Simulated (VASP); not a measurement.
```
CELL_PARAMETERS angstrom
     -2.05334     2.05334     3.99605
      2.05334    -2.05334     3.99605
      2.05334     2.05334    -3.99605
ATOMIC_POSITIONS crystal
  Sn 0.00000 0.00000 0.00000
  F  0.76261 0.76261 0.00000
  F  0.23739 0.23739 0.00000
  F  0.50000 0.00000 0.50000
  F  0.00000 0.50000 0.50000
```

Computed with PBEsol GGA, VASP's PBE PAW potentials (set 64) (plane waves; VASP 6.6.1). Run with 520 eV cut-off, 9×9×9 Γ-centred mesh, tetrahedra with Blöchl corrections, potentials Sn_d F.

Question: The job: SnF₄ (space group I4/mmm), 5 atoms, PBEsol, static run, 520 eV, 9×9×9 Γ-centred mesh. Roughly how much core time does it take on a busy server core?

Answer: About 5 core-minutes (one run on a shared machine, a rough figure). It had 75 irreducible k-points, 25 bands, up to 1830 plane waves and 16 electronic steps.

The structure comes from a computed database's SnF4 entry (I4/mmm); how it stands against other phases isn't given here. It was relaxed first.
